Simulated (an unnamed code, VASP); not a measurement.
CsP2Pb in VASP and in the unnamed code

Contents of INCAR:

```
  PREC = Accurate
  ENCUT = 600
  EDIFF = 1E-7
  ISMEAR = 0
  SIGMA = 0.1
  LREAL = False
  LASPH = True
  NELM = 100
  ALGO = Normal
  ISIF = 3
  LWAVE = False
  LCHARG = False
  GGA = PE
  IBRION = 2
  NSW = 100
  EDIFFG = -0.01
```

File KPOINTS:

```
regular mesh
0
Gamma
  10 10 8
```

POSCAR

```
CsP2Pb
1.0
    4.6881179600      0.0000000000      0.0000000000
    0.0000000000      4.6881179600      0.0000000000
    0.0000000000      0.0000000000      6.6300000000
Cs P Pb
1 2 1
Direct
    0.0000000000      0.0000000000      0.0000000000
    0.0000000000      0.0000000000      0.5000000000
    0.5000000000      0.5000000000      0.0000000000
    0.5000000000      0.5000000000      0.5000000000
```

Input for the unnamed code:

```yaml
crystal:
  lattice:
    - [4.68811796, 0.0, 0.0]
    - [0.0, 4.68811796, 0.0]
    - [0.0, 0.0, 6.63]
  atoms:
    - { symbol: Cs, position: [0.0, 0.0, 0.0] }
    - { symbol: P, position: [0.0, 0.0, 0.5] }
    - { symbol: P, position: [0.5, 0.5, 0.0] }
    - { symbol: Pb, position: [0.5, 0.5, 0.5] }
basis:
  ecutwfc: 420
kpoints:
  mp_grid: { grid: [10, 10, 8] }
hamiltonian:
  xc: pbe
scf:
  occupations: { method: gaussian, width: 0.1 }
output:
  forces: true
  stress: true
  eigenvalues: true
relax:
  adjacent_minimum: "off"
  f_tol: 0.01
  max_steps: 80
  cell: { stress_tol: 0.05 }
```

Alike in both runs: task relaxation of cell and atoms; functional PBE; k mesh 10 × 10 × 8; occupations gaussian, width 0.1 eV; no spin polarisation.

|  | VASP | unnamed code |
| --- | --- | --- |
| version | VASP 6.6.1 | unnamed code |
| potentials or method | VASP PAW PBE potentials, release 64 (Cs_sv, P, Pb_d) | scalar-relativistic, plane waves, PAW |
| plane-wave cutoff (eV) | 600 | 420 |
| valence electrons in the cell | 33 | 33 |

The unnamed code gave:

- gap on the k mesh at the Fermi level, each at its own relaxed structure (eV): none
- relaxed volume (Å³/atom): 30.54
- relaxed cell length with the largest relative difference (Å): 6.204
- energy change over the relaxation (meV/atom): -74

Problem. What did VASP give for the same quantities?

Solution. gap on the k mesh at the Fermi level, each at its own relaxed structure (eV): none; relaxed volume (Å³/atom): 30.63; relaxed cell length with the largest relative difference (Å): 6.214; energy change over the relaxation (meV/atom): -71.

A gap of «none» marks a metal or a gap that the smearing closes.

Caveats: the volume moved by over 15 % (VASP). The runs have no spin-orbit coupling, so splittings on Cs, Pb are missing.

How long it took:

|  | VASP | unnamed code |
| --- | --- | --- |
| wall time | not given | 129 s |
| run on | 1 core | 1 thread |
| processor | Intel Xeon 6975P-C (Granite Rapids) | Arm Neoverse V1 |
| launch command | `mpirun -np 1 vasp_std > vasp.out` | `dft run input.yaml --threads 1 --pin off --max-ram 2048MiB --backend cpu --events-out ev --progress --plain --runs-dir out` |

Each time is that of a single run on a shared host, so it is rough. The unnamed code's time covers its whole relaxation, of 6 steps. The unnamed code was a development build. These times show the scale of the cost.
